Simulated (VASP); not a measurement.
A cell of LiCl (rock salt) near equilibrium:

```yaml
crystal:
  lattice:
    - [0.00000, 2.53089, 2.53089]
    - [2.53089, 0.00000, 2.53089]
    - [2.53089, 2.53089, 0.00000]
  atoms:
    - { symbol: Li, position: [0.00000, 0.00000, 0.00000] }
    - { symbol: Cl, position: [0.50000, 0.50000, 0.50000] }
```

Computed with PBEsol GGA, VASP's PBE PAW potentials (set 64) (plane waves; VASP).

| run | ΔE (meV/atom) | σxx | σyy | σzz | largest shear component, with its sign (GPa) | gap (eV) |
|---|---|---|---|---|---|---|
| as it is | 0.0 | -0.01 | -0.01 | -0.01 | 0.00 | 6.37 |
| after one change | 3.6 | 2.31 | 0.66 | 0.66 | 0.00 | 6.52 |
Stress is in GPa, positive when the cell is compressed; gaps are those on the k-mesh, and 0.00 means metallic.

What was changed between the two runs?
(A) uniaxial strain of -0.5 % along z
(B) uniaxial strain of -3.0 % along z
(C) uniaxial strain of -3.0 % along x
(D) shear strain γ_yz = +4.0 %

C, uniaxial strain of -3.0 % along x

The compound is LiCl in the rock salt structure.
